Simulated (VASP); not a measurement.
OSZICAR of a VASP run on PbI2 (1T layered):

File OSZICAR:
```
       N       E                     dE             d eps       ncg     rms          rms(c)
DAV:   1     0.213086577175E+03    0.21309E+03   -0.10429E+04   432   0.112E+03
DAV:   2     0.101398273256E+02   -0.20295E+03   -0.19858E+03   504   0.302E+02
DAV:   3    -0.892994056887E+01   -0.19070E+02   -0.18974E+02   542   0.101E+02
DAV:   4    -0.948665138482E+01   -0.55671E+00   -0.55619E+00   570   0.221E+01
DAV:   5    -0.949489067122E+01   -0.82393E-02   -0.82389E-02   556   0.239E+00    0.377E+00
DAV:   6    -0.934100672556E+01    0.15388E+00   -0.38858E-01   536   0.482E+00    0.246E+00
DAV:   7    -0.933472816638E+01    0.62786E-02   -0.15431E-01   528   0.218E+00    0.944E-01
DAV:   8    -0.933472984058E+01   -0.16742E-05   -0.21025E-02   470   0.138E+00    0.215E-01
DAV:   9    -0.933479526329E+01   -0.65423E-04   -0.22078E-03   484   0.387E-01    0.890E-02
DAV:  10    -0.933485328323E+01   -0.58020E-04   -0.23828E-04   458   0.135E-01    0.245E-02
DAV:  11    -0.933486055063E+01   -0.72674E-05   -0.29229E-05   510   0.342E-02    0.113E-02
DAV:  12    -0.933486036739E+01    0.18324E-06   -0.72255E-06   462   0.192E-02
   1 F= -.93348604E+01 E0= -.93348604E+01  d E =-.933486E+01
       N       E                     dE             d eps       ncg     rms          rms(c)
DAV:   1    -0.933612552130E+01   -0.12650E-02   -0.38083E-02   550   0.265E+00    0.179E-01
DAV:   2    -0.933517495300E+01    0.95057E-03   -0.20232E-03   550   0.647E-01    0.700E-02
DAV:   3    -0.933497001172E+01    0.20494E-03   -0.79675E-04   554   0.371E-01    0.298E-02
DAV:   4    -0.933496838139E+01    0.16303E-05   -0.17520E-05   446   0.387E-02    0.242E-02
DAV:   5    -0.933496511199E+01    0.32694E-05   -0.82525E-06   562   0.284E-02    0.631E-03
DAV:   6    -0.933496481858E+01    0.29341E-06   -0.79349E-07   228   0.115E-02
   2 F= -.93349648E+01 E0= -.93349648E+01  d E =-.104451E-03
       N       E                     dE             d eps       ncg     rms          rms(c)
DAV:   1    -0.933544035763E+01   -0.47525E-03   -0.14962E-02   552   0.166E+00    0.112E-01
DAV:   2    -0.933506768729E+01    0.37267E-03   -0.79332E-04   550   0.404E-01    0.440E-02
DAV:   3    -0.933498701016E+01    0.80677E-04   -0.31320E-04   554   0.232E-01    0.187E-02
DAV:   4    -0.933498611608E+01    0.89408E-06   -0.69158E-06   444   0.242E-02
   3 F= -.93349861E+01 E0= -.93349861E+01  d E =-.125749E-03
       N       E                     dE             d eps       ncg     rms          rms(c)
DAV:   1    -0.933672666897E+01   -0.17397E-02   -0.59323E-02   552   0.331E+00    0.223E-01
DAV:   2    -0.933524347457E+01    0.14832E-02   -0.31286E-03   550   0.802E-01    0.871E-02
DAV:   3    -0.933492363999E+01    0.31983E-03   -0.12449E-03   554   0.461E-01    0.381E-02
DAV:   4    -0.933492149015E+01    0.21498E-05   -0.27432E-05   448   0.482E-02    0.312E-02
DAV:   5    -0.933491686411E+01    0.46260E-05   -0.13334E-05   558   0.361E-02    0.801E-03
DAV:   6    -0.933491646365E+01    0.40045E-06   -0.13384E-06   236   0.150E-02
   4 F= -.93349165E+01 E0= -.93349165E+01  d E =-.560963E-04
       N       E                     dE             d eps       ncg     rms          rms(c)
DAV:   1    -0.933569669674E+01   -0.77983E-03   -0.23584E-02   552   0.208E+00    0.142E-01
DAV:   2    -0.933510019564E+01    0.59650E-03   -0.12651E-03   550   0.510E-01    0.554E-02
DAV:   3    -0.933497464638E+01    0.12555E-03   -0.49264E-04   556   0.291E-01    0.233E-02
DAV:   4    -0.933497517868E+01   -0.53230E-06   -0.11015E-05   446   0.305E-02    0.187E-02
DAV:   5    -0.933497551023E+01   -0.33155E-06   -0.50918E-06   534   0.222E-02
   5 F= -.93349755E+01 E0= -.93349755E+01  d E =-.115143E-03
       N       E                     dE             d eps       ncg     rms          rms(c)
DAV:   1    -0.933500869382E+01   -0.33515E-04   -0.94445E-04   552   0.418E-01    0.277E-02
DAV:   2    -0.933498514758E+01    0.23546E-04   -0.48464E-05   550   0.100E-01    0.108E-02
DAV:   3    -0.933498036499E+01    0.47826E-05   -0.19270E-05   554   0.575E-02    0.474E-03
DAV:   4    -0.933498052220E+01   -0.15721E-06   -0.37160E-07   222   0.599E-03
   6 F= -.93349805E+01 E0= -.93349805E+01  d E =-.120155E-03
       N       E                     dE             d eps       ncg     rms          rms(c)
DAV:   1    -0.933501063428E+01   -0.30269E-04   -0.88857E-04   552   0.404E-01    0.272E-02
DAV:   2    -0.933498783654E+01    0.22798E-04   -0.46736E-05   550   0.982E-02    0.105E-02
DAV:   3    -0.933498323594E+01    0.46006E-05   -0.18636E-05   554   0.564E-02    0.476E-03
DAV:   4    -0.933498338339E+01   -0.14745E-06   -0.36004E-07   222   0.585E-03
   7 F= -.93349834E+01 E0= -.93349834E+01  d E =-.123016E-03
       N       E                     dE             d eps       ncg     rms          rms(c)
DAV:   1    -0.933499083544E+01   -0.75995E-05   -0.21772E-04   552   0.200E-01    0.133E-02
DAV:   2    -0.933498513989E+01    0.56955E-05   -0.11245E-05   440   0.483E-02    0.520E-03
DAV:   3    -0.933498401024E+01    0.11296E-05   -0.43059E-06   332   0.283E-02    0.179E-03
DAV:   4    -0.933498412631E+01   -0.11606E-06   -0.48534E-07   222   0.769E-03
   8 F= -.93349841E+01 E0= -.93349841E+01  d E =-.123759E-03
       N       E                     dE             d eps       ncg     rms          rms(c)
DAV:   1    -0.933517868830E+01   -0.19468E-03   -0.97657E-03   450   0.862E-01    0.601E-02
DAV:   2    -0.933510509206E+01    0.73596E-04   -0.39964E-04   472   0.218E-01    0.304E-02
DAV:   3    -0.933506813014E+01    0.36962E-04   -0.83975E-05   502   0.123E-01    0.122E-02
DAV:   4    -0.933506537453E+01    0.27556E-05   -0.92254E-06   578   0.290E-02    0.492E-03
DAV:   5    -0.933506491102E+01    0.46351E-06   -0.49895E-07   222   0.118E-02
   9 F= -.93350649E+01 E0= -.93350649E+01  d E =-.807847E-04
       N       E                     dE             d eps       ncg     rms          rms(c)
DAV:   1    -0.933628915079E+01   -0.12238E-02   -0.87360E-02   450   0.258E+00    0.178E-01
DAV:   2    -0.933562314412E+01    0.66601E-03   -0.35699E-03   480   0.640E-01    0.910E-02
DAV:   3    -0.933529057044E+01    0.33257E-03   -0.74502E-04   502   0.361E-01    0.376E-02
DAV:   4    -0.933526769300E+01    0.22877E-04   -0.80247E-05   616   0.876E-02    0.155E-02
DAV:   5    -0.933526542579E+01    0.22672E-05   -0.81961E-06   586   0.350E-02    0.688E-03
DAV:   6    -0.933526568593E+01   -0.26014E-06   -0.97082E-07   240   0.854E-03
  10 F= -.93352657E+01 E0= -.93352657E+01  d E =-.281560E-03
       N       E                     dE             d eps       ncg     rms          rms(c)
DAV:   1    -0.933956552663E+01   -0.43001E-02   -0.34830E-01   448   0.516E+00    0.355E-01
DAV:   2    -0.933691826772E+01    0.26473E-02   -0.14215E-02   474   0.124E+00    0.182E-01
DAV:   3    -0.933558594375E+01    0.13323E-02   -0.29270E-03   500   0.699E-01    0.747E-02
DAV:   4    -0.933549366184E+01    0.92282E-04   -0.30608E-04   622   0.174E-01    0.307E-02
DAV:   5    -0.933548627265E+01    0.73892E-05   -0.33836E-05   606   0.704E-02    0.134E-02
DAV:   6    -0.933548746786E+01   -0.11952E-05   -0.45395E-06   446   0.171E-02    0.410E-03
DAV:   7    -0.933548782275E+01   -0.35489E-06   -0.23216E-07   254   0.569E-03
  11 F= -.93354878E+01 E0= -.93354878E+01  d E =-.503696E-03
```

Question: Which electronic solver shows in the log?

Answer: It is blocked Davidson (ALGO = Normal, or the opening steps of other solvers). The INCAR had ALGO = Normal.

Question: Can the final energy be trusted as converged?

Answer: The run converged. It stopped with EDIFF = 1E-6, NELM = 100, NSW = 60 and EDIFFG = -0.02 after 11 ionic steps (PBEsol GGA, plane waves, VASP's PBE PAW potentials (set 64)). Without a dispersion term in the relaxation, distances and binding between the weakly bound layers, chains or molecules are unreliable, and so is what depends on them.

The compound is PbI2 in the 1T layered structure. This run relaxes it. Symmetry was kept, so distortions that lower it aren't found. The start is the result of an earlier pass.
